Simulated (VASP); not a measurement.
Level of theory: PBEsol GGA, VASP's PBE PAW potentials (set 64) (plane waves; VASP).

Gaps are without spin-orbit coupling.

* **volume per atom**: 25.38 Å³/atom
* **band gap (over mesh and band path)**: 0.57 eV
* **smallest direct gap (over mesh and band path)**: 0.57 eV
* **Hill bulk modulus**: 673 kbar
* **Hill shear modulus**: 32.4 GPa

Question: Which relaxed crystal gives these values?
A. CsSnI3, Pm-3m (221)
B. InP, F-43m (216)
C. KTaO3, Pm-3m (221)
D. MoSeS, P-3m1 (164)

Answer: B, InP, F-43m (216)
